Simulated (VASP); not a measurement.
Runs of VASP 6.6.1 on H6C5O7. The cell holds a amorphous, 36 atoms: a = 8.658 Å, b = 8.658 Å, c = 8.658 Å, α = 90.00°, β = 90.00°, γ = 90.00°. The cell was built by a generator and needn't be a form met in nature.

```csv
cell,gap on the mesh (eV),pressure (GPa),largest force (eV/Å)
"P1, 18.03 Å³/atom",3.73,(b),8.01
"P1, 10.79 Å³/atom",(a),9.2,8.92
"P1, 5.86 Å³/atom",3.04,75.9,10.13
"P1, 7.27 Å³/atom",3.16,31.2,8.19
```

Alike in all rows: task single point; level PBE; potentials or basis VASP PAW PBE potentials, release 64 (C, O, H); no spin polarisation; k mesh 1 × 1 × 1; cutoff (eV) 520; smearing fermi-dirac 0.05 eV.

**Question.** Fill in the values left out.

**Answer.** (a) 3.14; (b) -2.3.

Caveats: the standard files for N, O and F lose accuracy on very short bonds; the pressure on the cell as given is tens of GPa (some runs).

A k mesh can miss the band edges.

Timing: 4 timed runs behind this (PBE single point; inputs of 36 atoms) took 38 to 91 s of wall time each, on one MPI rank of Intel Xeon Platinum 8488C (Sapphire Rapids). Launch command: `mpirun -np 1 vasp_gam > vasp.out`. The hosts were shared, so the times are rough.
